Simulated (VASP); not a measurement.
**From one sheet to two: GaS monolayer**

Aim: relax GaS monolayer, place its levels against the vacuum, then find how two sheets stack and bind.

Calculated with VASP 6.6.1; optB86b-vdW; plane waves and PAW (Ga, S), in the first sound run; inputs show where later runs differ.

## Step 1: Set-up

The cell holds 4 atoms: 2 Ga and 2 S. Its edges and angles: a = 3.640 Å, b = 3.640 Å, c = 22.000 Å, α = 90.0°, β = 90.0°, γ = 120.0°. Vacuum lies along c.

## Step 2: Relaxing the monolayer

The sheet's cell relaxes in its plane with the atoms, while the vacuum is kept.

Contents of INCAR:

```
SYSTEM = GaS
PREC = Normal
ENCUT = 350
EDIFF = 1E-06
NELM = 120
ISMEAR = 0
SIGMA = 0.03
LREAL = .FALSE.
ALGO = Normal
GGA = MK
AGGAC = 0
LUSE_VDW = .TRUE.
PARAM1 = 0.1234
PARAM2 = 1
LASPH = .TRUE.
NBANDS = 15
LORBIT = 11
LWAVE = .FALSE.
LCHARG = .FALSE.
KPAR = 4
IBRION = 2
NSW = 50
ISIF = 3
EDIFFG = -0.015
POTIM = 0.4
IDIPOL = 3
LDIPOL = .TRUE.
DIPOL = 0.5 0.5 0.5
LATTICE_CONSTRAINTS = .TRUE. .TRUE. .FALSE.
```

Contents of POSCAR:

```
GaS
1.0
    3.6400000000      0.0000000000      0.0000000000
   -1.8200000000      3.1523324698      0.0000000000
    0.0000000000      0.0000000000     22.0000000000
Ga S
2 2
Direct
    0.3333333333      0.6666666667      0.4438636364
    0.3333333333      0.6666666667      0.5561363636
    0.6666666667      0.3333333333      0.3943181818
    0.6666666667      0.3333333333      0.6056818182
```

Contents of KPOINTS:

```
Automatic mesh
0
Gamma
12 12 1
0 0 0
```

Potentials, in the order of the species: Ga and S (PBE family, release 64).

Launch:

```
$ mpirun -np 4 vasp_std
```

The program printed:

```text
[banner, memory and clock lines left out]
running    4 mpi-ranks, on    1 nodes
 distrk:  each k-point on    1 cores,    4 groups
 distr:  one band on    1 cores,    1 groups

 POSCAR found type information on POSCAR GaS
 POSCAR found :  2 types and       4 ions
|                                                                             |
|               ----> ADVICE to this user running VASP <----                  |
|                                                                             |
|     You have switched on vdW-DFT.                                           |
|     This routine was written and supplied by Jiri Klimes. We recommend      |
|     that you carefully read and cite the following publications:            |
|       J. Klimes, D.R. Bowler, A. Michelides                                 |
|          J. Phys.: Cond Matt. 22 022201 (2010)                              |
|       J. Klimes, D.R. Bowler, A. Michelides                                 |
|          Phys. Rev. B. 83, 195131 (2011)                                    |
|     and references therein.                                                 |
|                                                                             |

|                                                                             |
|               ----> ADVICE to this user running VASP <----                  |
|                                                                             |
|     You enforced a specific xc type in the INCAR file but a different       |
|     [... a line on the potential file left out ...]
|     I HOPE YOU KNOW WHAT YOU ARE DOING!                                     |
|                                                                             |

 LDA part: xc-table for (Slater+PW92), standard interpolation
 POSCAR, INCAR and KPOINTS ok, starting setup
 FFT: planning ... GRIDC
 FFT: planning ... GRID_SOFT
 FFT: planning ... GRID
 WAVECAR not read
 entering main loop
       N       E                     dE             d eps       ncg     rms          rms(c)
DAV:   1     0.112779361834E+03    0.11278E+03   -0.47286E+03   570   0.628E+02
DAV:   2     0.277225947619E+01   -0.11001E+03   -0.10308E+03   842   0.141E+02
DAV:   3    -0.113140926021E+02   -0.14086E+02   -0.13946E+02   752   0.591E+01
DAV:   4    -0.117158789100E+02   -0.40179E+00   -0.40098E+00   797   0.120E+01
DAV:   5    -0.117263288749E+02   -0.10450E-01   -0.10446E-01   773   0.195E+00    0.877E+00
DAV:   6    -0.112600559248E+02    0.46627E+00   -0.82383E-01   724   0.472E+00    0.593E+00
DAV:   7    -0.112091884196E+02    0.50868E-01   -0.39476E-01   703   0.320E+00    0.110E+00
DAV:   8    -0.112016457408E+02    0.75427E-02   -0.37244E-02   787   0.111E+00    0.521E-01
DAV:   9    -0.112016773264E+02   -0.31586E-04   -0.48463E-03   745   0.439E-01    0.165E-01
DAV:  10    -0.112014137076E+02    0.26362E-03   -0.56437E-04   780   0.138E-01    0.106E-01
DAV:  11    -0.112012520601E+02    0.16165E-03   -0.18107E-04   745   0.828E-02    0.203E-02
DAV:  12    -0.112011980009E+02    0.54059E-04   -0.94579E-06   815   0.180E-02    0.221E-02
DAV:  13    -0.112011110337E+02    0.86967E-04   -0.16608E-05   696   0.202E-02    0.522E-03
DAV:  14    -0.112011239990E+02   -0.12965E-04   -0.63349E-06   577   0.118E-02    0.686E-03
DAV:  15    -0.112012332368E+02   -0.10924E-03   -0.44837E-05   668   0.206E-02    0.503E-03
DAV:  16    -0.112012434218E+02   -0.10185E-04   -0.42452E-06   734   0.688E-03    0.322E-03
DAV:  17    -0.112012452772E+02   -0.18554E-05   -0.63362E-07   565   0.416E-03    0.148E-03
DAV:  18    -0.112012465801E+02   -0.13029E-05   -0.15015E-07   551   0.235E-03    0.820E-04
DAV:  19    -0.112012471306E+02   -0.55053E-06   -0.50325E-07   551   0.341E-03
   1 F= -.11201247E+02 E0= -.11201247E+02  d E =-.112012E+02
 curvature:   0.00 expect dE= 0.000E+00 dE for cont linesearch  0.000E+00
 trial: gam= 0.00000 g(F)=  0.566E-03 g(S)=  0.476E-02 ort = 0.000E+00 (trialstep = 0.100E+01)
 search vector abs. value=  0.533E-02
 bond charge predicted
       N       E                     dE             d eps       ncg     rms          rms(c)
DAV:   1    -0.112101883949E+02   -0.89418E-02   -0.13743E-01   647   0.210E+00    0.511E-01
DAV:   2    -0.112054754639E+02    0.47129E-02   -0.93896E-03   654   0.581E-01    0.179E-01
DAV:   3    -0.112047907234E+02    0.68474E-03   -0.34364E-03   626   0.296E-01    0.712E-02
DAV:   4    -0.112047287484E+02    0.61975E-04   -0.93519E-05   752   0.673E-02    0.573E-02
DAV:   5    -0.112046982858E+02    0.30463E-04   -0.45526E-05   745   0.378E-02    0.297E-02
DAV:   6    -0.112046912788E+02    0.70070E-05   -0.13568E-05   759   0.221E-02    0.988E-03
DAV:   7    -0.112046918192E+02   -0.54047E-06   -0.15257E-06   670   0.788E-03
   2 F= -.11204692E+02 E0= -.11204692E+02  d E =-.344469E-02
[...]
3 F= -.11204997E+02 E0= -.11204997E+02  d E =-.375002E-02
[...]
4 F= -.11205706E+02 E0= -.11205706E+02  d E =-.708827E-03
[...]
5 F= -.11205707E+02 E0= -.11205707E+02  d E =-.710297E-03
[...]
6 F= -.11205905E+02 E0= -.11205905E+02  d E =-.197965E-03
 ZBRENT: can't locate minimum, use default step
 trial-energy change:   -0.000198  1 .order   -0.000199   -0.000226   -0.000171
 step:   4.3027(harm=  4.4585)  dis= 0.00798  next Energy=   -11.206175 (dE=-0.468E-03)
 bond charge predicted
       N       E                     dE             d eps       ncg     rms          rms(c)
DAV:   1    -0.112058272949E+02    0.78174E-04   -0.77277E-02   570   0.146E+00    0.157E-01
DAV:   2    -0.112062127938E+02   -0.38550E-03   -0.44273E-03   724   0.401E-01    0.610E-02
DAV:   3    -0.112062051383E+02    0.76555E-05   -0.71265E-05   718   0.611E-02    0.448E-02
DAV:   4    -0.112062035606E+02    0.15778E-05   -0.23712E-05   710   0.311E-02    0.201E-02
DAV:   5    -0.112062043406E+02   -0.78007E-06   -0.65356E-06   724   0.148E-02
   7 F= -.11206204E+02 E0= -.11206204E+02  d E =-.496896E-03
 curvature:  -2.53 expect dE=-0.121E-03 dE for cont linesearch -0.783E-05
 trial: gam= 0.09353 g(F)=  0.625E-05 g(S)=  0.415E-04 ort = 0.272E-04 (trialstep = 0.172E+01)
 search vector abs. value=  0.549E-04
 reached required accuracy - stopping structural energy minimisation
```

It took 5 min on 4 MPI ranks of AMD EPYC 7R43, shared host; peak memory 1.5 GiB; 20 min of CPU time.

Lines that name or quote the potential files are left out of all logs, and their timing lines are given in words.

OUTCAR, selected parts (step 2):

```text
ion  position               nearest neighbor table
   1  0.333  0.667  0.444-   3 2.37   3 2.37   3 2.37   2 2.47
   2  0.333  0.667  0.556-   4 2.37   4 2.37   4 2.37   1 2.47
   3  0.667  0.333  0.394-   1 2.37   1 2.37   1 2.37
   4  0.667  0.333  0.606-   2 2.37   2 2.37   2 2.37

  LATTYP: Found a hexagonal cell.
 ALAT       =     3.6400000000
 C/A-ratio  =     6.0439560440

 Subroutine GETGRP returns: Found 12 space group operations
 (whereof 12 operations were pure point group operations)

The static configuration has the point symmetry D_3h.

 Found     19 irreducible k-points:

   k-points           NKPTS =     19   k-points in BZ     NKDIM =     19   number of bands    NBANDS=     15

   dimension x,y,z NGX =    18 NGY =   18 NGZ =  108
   dimension x,y,z NGXF=    36 NGYF=   36 NGZF=  216

   ENCUT  =  350.0 eV  25.72 Ry    5.07 a.u.   5.55  5.55 33.56*2*pi/ulx,y,z

   NELECT =      18.0000    total number of electrons

 k-points in reciprocal lattice and weights: Automatic mesh
   0.00000000  0.00000000  0.00000000       0.007
   0.08333333 -0.00000000  0.00000000       0.042
   0.16666667  0.00000000  0.00000000       0.042
   0.25000000  0.00000000  0.00000000       0.042
   0.33333333  0.00000000  0.00000000       0.042
   0.41666667  0.00000000  0.00000000       0.042
   0.50000000  0.00000000  0.00000000       0.021
   0.08333333  0.08333333  0.00000000       0.042
   0.16666667  0.08333333  0.00000000       0.083
[...]
0.33333333  0.25000000  0.00000000       0.083
   0.33333333  0.33333333  0.00000000       0.014

 dipolmoment           0.000000      0.000000     -0.000000 electrons x Angstroem

 average (electrostatic) potential at core
       1 -20.2263       2 -20.2263       3 -94.2490       4 -94.2490

 E-fermi :  -3.3942

 k-point     1 :       0.0000    0.0000    0.0000
  band No.  band energies     occupation
    ...
      5      -4.3128      2.00000
      6      -4.3128      2.00000
      7      -4.2225      2.00000
      8      -4.2225      2.00000
      9      -3.6688      2.00000
     10      -1.0249      0.00000
     11       0.1343      0.00000
     12       1.8427      0.00000
     13       1.8704      0.00000
     14       1.8704      0.00000
    ...

 k-point     2 :       0.0833   -0.0000    0.0000
  band No.  band energies     occupation
    ...
      5      -4.8110      2.00000
      6      -4.6945      2.00000
      7      -4.4208      2.00000
      8      -4.3185      2.00000
      9      -3.5970      2.00000
     10      -0.6379      0.00000
     11       0.5081      0.00000
     12       1.4873      0.00000
     13       1.9569      0.00000
     14       1.9933      0.00000
    ...

 k-point     3 :       0.1667    0.0000    0.0000
  band No.  band energies     occupation
    ...
      5      -5.7567      2.00000
      6      -5.4922      2.00000
      7      -4.6910      2.00000
      8      -4.5612      2.00000
      9      -3.5577      2.00000
     10      -0.0935      0.00000
     11       0.3738      0.00000
     12       1.6925      0.00000
     13       2.0554      0.00000
     14       2.2469      0.00000
    ...

Total vdW correction in eV:      3.4698656

  Total       -0.0463883     -0.0463883      0.0169949      0.0000000      0.0000000      0.0000000
  in kB       -0.2987522     -0.2987522      0.1094515      0.0000000      0.0000000      0.0000000
  external PRESSURE =      -0.1626843 kB  Pullay stress =       0.0000000 kB

  energy-cutoff  :      350.00
  volume of cell :      248.78
      direct lattice vectors                 reciprocal lattice vectors
     3.613494073  0.000000000  0.000000000     0.276740457  0.159776177  0.000000000
    -1.806747036  3.129377663  0.000000000     0.000000000  0.319552354  0.000000000
     0.000000000  0.000000000 22.000000000     0.000000000  0.000000000  0.045454545

 POSITION                                       TOTAL-FORCE (eV/Angst)
 -----------------------------------------------------------------------------------
     -0.00000      2.08625      9.76806        -0.000000     -0.000000     -0.008792
     -0.00000      2.08625     12.23194        -0.000000     -0.000000      0.008792
      1.80675      1.04313      8.65982         0.000000     -0.000000     -0.001924
      1.80675      1.04313     13.34018        -0.000000      0.000000      0.001924
 -----------------------------------------------------------------------------------
    total drift:                                0.000001     -0.000000      0.000000

  FREE ENERGIE OF THE ION-ELECTRON SYSTEM (eV)
  ---------------------------------------------------
  free  energy   TOTEN  =       -11.2062043406 eV

  energy  without entropy=      -11.2062043406  energy(sigma->0) =      -11.20620434

Total vdW correction in eV:      3.4698815

 reached required accuracy - stopping structural energy minimisation

 vacuum level on the upper side and lower side of the slab         2.212         2.212

 total charge
# of ion       s       p       d       tot
------------------------------------------
    1        1.084   1.130   0.154   2.368
    2        1.084   1.130   0.154   2.368
    3        1.352   2.361   0.000   3.713
    4        1.352   2.361   0.000   3.713
--------------------------------------------------
tot          4.872   6.982   0.308  12.162

[... 3 further parts left out ...]
```

CONTCAR:

```
GaS
   1.00000000000000
     3.6134940726265339    0.0000000000000000    0.0000000000000000
    -1.8067470363132669    3.1293776633431736    0.0000000000000000
     0.0000000000000000    0.0000000000000000   22.0000000000000000
  Ga              S
     2     2
Direct
     0.3333333332999970    0.6666666667000030    0.4440028664121966
     0.3333333332999970    0.6666666667000030    0.5559971335878036
     0.6666666667000030    0.3333333332999970    0.3936283777288270
     0.6666666667000030    0.3333333332999970    0.6063716222711730
```

The gap is read on the k-mesh alone, so it is an upper bound where the band edges lie off the mesh. The PAW data sets were made with PBE, which is usual practice but a small mismatch for other functionals. The data set Ga keeps the semicore shell frozen, which is cheaper and a little less accurate. The run keeps the 12 symmetry operations of its start, so it cannot find a distortion of lower symmetry.

Relaxation path:

| step | energy less that of the first step (eV) | largest force (eV/Å) | pressure (GPa) | volume (Å³) |
| --- | --- | --- | --- | --- |
| 1 | 0.0000 | 0.0711 | -0.20 | 252.44 |
| 2 | -0.0034 | 0.0850 | 0.00 | 250.02 |
| 3 | -0.0038 | 0.1008 | 0.09 | 249.03 |
| 4 | -0.0045 | 0.0438 | 0.05 | 248.79 |
| 5 | -0.0045 | 0.0402 | 0.05 | 248.80 |
| 6 | -0.0047 | 0.0319 | 0.04 | 248.80 |
| 7 | -0.0050 | 0.0088 | -0.02 | 248.78 |

| cell as run | before | after | change |
| --- | --- | --- | --- |
| a (Å) | 3.640 | 3.613 | -0.7 % |
| b (Å) | 3.640 | 3.613 | -0.7 % |

The atoms that moved most (Å, along periodic axes as changes of fractional coordinates times the final cell, across vacuum about the mean position):

| atom | dx | dy | dz | length |
| --- | --- | --- | --- | --- |
| S4 | 0.000 | 0.000 | 0.015 | 0.015 |
| S3 | 0.000 | 0.000 | -0.015 | 0.015 |

Final coordinates:

```xyz
4
Lattice="3.6135 0.0000 0.0000 -1.8067 3.1294 0.0000 0.0000 0.0000 22.0000" Properties=species:S:1:pos:R:3
Ga    0.0000    2.0863    9.7681
Ga    0.0000    2.0863   12.2319
S     1.8067    1.0431    8.6598
S     1.8067    1.0431   13.3402
```

This step gave:

```yaml
electronic_cycles: 47
electrons: 18
free_energy_toten: -11.21 eV
fermi_energy: -3.394 eV
metallic: no
dipole_moment: 0, 0, 0 e·Å
gap_on_the_k_mesh: 2.531 eV
least_direct_gap_on_the_k_mesh: 2.644 eV
```

The run ended after 7 ionic steps, 0.005 eV below its first step, once forces and stress met EDIFFG = -0.015.

## Step 3: A second relaxation

The plane waves were chosen for the start cell, so the relaxation is repeated from its end.

INCAR, as its differences from that of step 2:

```diff
@@ -21,3 +21,3 @@
 IBRION = 2
-NSW = 50
+NSW = 30
 ISIF = 3
```

Contents of POSCAR:

```
GaS
1.0
    3.6134940726      0.0000000000      0.0000000000
   -1.8067470363      3.1293776633      0.0000000000
    0.0000000000      0.0000000000     22.0000000000
Ga S
2 2
Direct
    0.3333333333      0.6666666667      0.4440028664
    0.3333333333      0.6666666667      0.5559971336
    0.6666666667      0.3333333333      0.3936283777
    0.6666666667      0.3333333333      0.6063716223
```

KPOINTS is that of step 2.

Launch:

```
$ mpirun -np 4 vasp_std
```

The program printed:

```text
[banner, memory and clock lines left out]
running    4 mpi-ranks, on    1 nodes
 distrk:  each k-point on    1 cores,    4 groups
 distr:  one band on    1 cores,    1 groups

 POSCAR found type information on POSCAR GaS
 POSCAR found :  2 types and       4 ions
 [... a notice as in an earlier step ...]

 [... a notice as in an earlier step ...]

 LDA part: xc-table for (Slater+PW92), standard interpolation
 POSCAR, INCAR and KPOINTS ok, starting setup
 FFT: planning ... GRIDC
 FFT: planning ... GRID_SOFT
 FFT: planning ... GRID
 WAVECAR not read
 entering main loop
       N       E                     dE             d eps       ncg     rms          rms(c)
DAV:   1     0.107552841259E+03    0.10755E+03   -0.47575E+03   570   0.627E+02
DAV:   2     0.163095679123E+01   -0.10592E+03   -0.10093E+03   900   0.141E+02
DAV:   3    -0.113762534377E+02   -0.13007E+02   -0.12895E+02   759   0.569E+01
DAV:   4    -0.117210476627E+02   -0.34479E+00   -0.34398E+00   790   0.112E+01
DAV:   5    -0.117300708932E+02   -0.90232E-02   -0.90219E-02   761   0.180E+00    0.889E+00
DAV:   6    -0.112659132403E+02    0.46416E+00   -0.81596E-01   738   0.472E+00    0.599E+00
DAV:   7    -0.112143064534E+02    0.51607E-01   -0.39958E-01   731   0.323E+00    0.109E+00
DAV:   8    -0.112066318998E+02    0.76746E-02   -0.37499E-02   787   0.111E+00    0.551E-01
DAV:   9    -0.112065843204E+02    0.47579E-04   -0.47714E-03   773   0.435E-01    0.167E-01
DAV:  10    -0.112062876175E+02    0.29670E-03   -0.59057E-04   801   0.143E-01    0.118E-01
DAV:  11    -0.112060912998E+02    0.19632E-03   -0.19444E-04   766   0.850E-02    0.215E-02
DAV:  12    -0.112060297926E+02    0.61507E-04   -0.10684E-05   780   0.188E-02    0.235E-02
DAV:  13    -0.112059221290E+02    0.10766E-03   -0.21151E-05   717   0.226E-02    0.599E-03
DAV:  14    -0.112059279913E+02   -0.58624E-05   -0.56040E-06   598   0.116E-02    0.661E-03
DAV:  15    -0.112060359965E+02   -0.10801E-03   -0.46013E-05   661   0.216E-02    0.575E-03
DAV:  16    -0.112060468592E+02   -0.10863E-04   -0.48566E-06   735   0.741E-03    0.378E-03
DAV:  17    -0.112060512721E+02   -0.44128E-05   -0.74069E-07   621   0.459E-03    0.152E-03
DAV:  18    -0.112060531811E+02   -0.19090E-05   -0.19295E-07   495   0.283E-03    0.958E-04
DAV:  19    -0.112060536692E+02   -0.48810E-06   -0.40470E-07   530   0.269E-03
   1 F= -.11206054E+02 E0= -.11206054E+02  d E =-.112061E+02
 curvature:   0.00 expect dE= 0.000E+00 dE for cont linesearch  0.000E+00
 trial: gam= 0.00000 g(F)=  0.622E-05 g(S)=  0.436E-04 ort = 0.000E+00 (trialstep = 0.100E+01)
 search vector abs. value=  0.498E-04
 reached required accuracy - stopping structural energy minimisation
```

The job ended after 87 s (4 MPI ranks; peak memory 1.5 GiB).

From OUTCAR (step 3):

```text
  LATTYP: Found a hexagonal cell.
 ALAT       =     3.6134940726
 C/A-ratio  =     6.0882900478

The static configuration has the point symmetry D_3h.

 Found     19 irreducible k-points:

   ENCUT  =  350.0 eV  25.72 Ry    5.07 a.u.   5.51  5.51 33.56*2*pi/ulx,y,z

   NELECT =      18.0000    total number of electrons

 dipolmoment           0.000000      0.000000      0.000000 electrons x Angstroem

 E-fermi :  -3.3933

 k-point     1 :       0.0000    0.0000    0.0000
  band No.  band energies     occupation
    ...
      5      -4.3121      2.00000
      6      -4.3121      2.00000
      7      -4.2218      2.00000
      8      -4.2218      2.00000
      9      -3.6683      2.00000
     10      -1.0242      0.00000
     11       0.1350      0.00000
     12       1.8626      0.00000
     13       1.8712      0.00000
     14       1.8712      0.00000
    ...

 k-point     2 :       0.0833   -0.0000    0.0000
  band No.  band energies     occupation
    ...
      5      -4.8104      2.00000
      6      -4.6938      2.00000
      7      -4.4201      2.00000
      8      -4.3178      2.00000
      9      -3.5965      2.00000
     10      -0.6372      0.00000
     11       0.5088      0.00000
     12       1.4893      0.00000
     13       1.9732      0.00000
     14       1.9939      0.00000
    ...

Total vdW correction in eV:      3.4698492

  Total       -0.0475079     -0.0475079      0.0133214      0.0000000      0.0000000      0.0000000
  in kB       -0.3059627     -0.3059627      0.0857931      0.0000000      0.0000000      0.0000000
  external PRESSURE =      -0.1753774 kB  Pullay stress =       0.0000000 kB

 POSITION                                       TOTAL-FORCE (eV/Angst)
 -----------------------------------------------------------------------------------
     -0.00000      2.08625      9.76806        -0.000000      0.000000     -0.008818
     -0.00000      2.08625     12.23194        -0.000000      0.000000      0.008818
      1.80675      1.04313      8.65982         0.000000     -0.000000     -0.001662
      1.80675      1.04313     13.34018         0.000000     -0.000000      0.001662
 -----------------------------------------------------------------------------------
    total drift:                                0.000001     -0.000001      0.000000

  FREE ENERGIE OF THE ION-ELECTRON SYSTEM (eV)
  ---------------------------------------------------
  free  energy   TOTEN  =       -11.2060536692 eV

  energy  without entropy=      -11.2060536692  energy(sigma->0) =      -11.20605367

Total vdW correction in eV:      3.4698488

 vacuum level on the upper side and lower side of the slab         2.243         2.243

[... 6 parts as in an earlier step ...]

[... 7 further parts left out ...]
```

Little changed from the start: no atom moved by 0.005 Å and no cell edge by 0.1 %.

Numbers from this step:

```
electronic cycles : 19
Fermi energy      : -3.393 eV
```

The start already met the threshold, so nothing moved.

[end of part 1 of 5]

[Lines on the potential files, build, host, timing and source positions are cut from VASP's logs without a mark.]

[Logs are printed without paths, hosts, clocks, repeated set-up lines and the standing remarks that a program may print on its own settings, such as how far it seeks lower states.]

[Hosts, paths, dates, database ids (printed as entryN), source tags and the programs' standing remarks are cut or masked in the printed files.]

[Runs that stopped without an error message from VASP are left out.]

[In band tables of VASP the shares of atoms and orbitals are scaled to a sum of 1 inside the atoms' spheres.]
